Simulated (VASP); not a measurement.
VASP runs on GaN (space group P6_3mc) share one base input (PBE GGA, plane waves, VASP's PBE PAW potentials (set 64)) and change the settings named in each case.

### INCAR
```
# general
SYSTEM  = GaN
PREC    = Accurate
ENCUT   = 400
LREAL   = .FALSE.
LASPH   = .TRUE.

# electronic loop
EDIFF   = 1E-6
NELM    = 100
ALGO    = Normal
LMAXMIX = 4

# smearing
ISMEAR  = 0
SIGMA   = 0.01   # width (eV)

# functional
GGA     = PE

# ions
ISIF    = 2   # forces and stress, cell fixed

# output
LWAVE   = .FALSE.
LCHARG  = .FALSE.
```

KPOINTS:
```
Automatic mesh
0
Gamma
10 10 5
0 0 0
```

### POSCAR
```
GaN
1
    3.1889300000     0.0000000000     0.0000000000
   -1.5944650000     2.7616940000     0.0000000000
    0.0000000000     0.0000000000     5.1923600000
Ga N
2 2
Direct
  0.6666670000   0.3333330000   0.4990800000
  0.3333330000   0.6666670000   0.9990800000
  0.6666670000   0.3333330000   0.8759200000
  0.3333330000   0.6666670000   0.3759200000
```

POTCAR, in this order: Ga_d N (PBE.64 set). Program: vasp_std.

```json
[
 {"change": "base run", "E(σ→0) (eV/atom)": "-6.0765", "pressure (GPa)": "1.69"},
 {"change": "GGA removed, POTCAR Ga_d N (LDA.64 set)", "E(σ→0) (eV/atom)": "-6.9717", "pressure (GPa)": "-8.93"},
 {"change": "GGA_COMPAT = .FALSE., LNONCOLLINEAR = .TRUE., LSORBIT = .TRUE., MAGMOM = 0.0 0.0 0.0 0.0 0.0 0.0 0.0 0.0 0.0 0.0 0.0 0.0, program vasp_ncl", "E(σ→0) (eV/atom)": "-6.0792", "pressure (GPa)": "1.73"},
 {"change": "KPOINTS 5×5×3 Γ-centred mesh", "E(σ→0) (eV/atom)": "-6.0715", "pressure (GPa)": "1.63"}
]
```
 Energies of different potentials or functionals have different zeros.  At 400 eV the pressure can carry a Pulay error.

Left out are runs that ran out of time, are held back, or changed the cell or the kind of run, fixed moments of cells without a moment, rows past the twelfth, gaps on odd meshes, pressures of charged cells and columns that move by less than the noise.

The structure comes from a computed database's GaN entry (P6_3mc); how it stands against other phases isn't given here. The cell was not relaxed at this level.
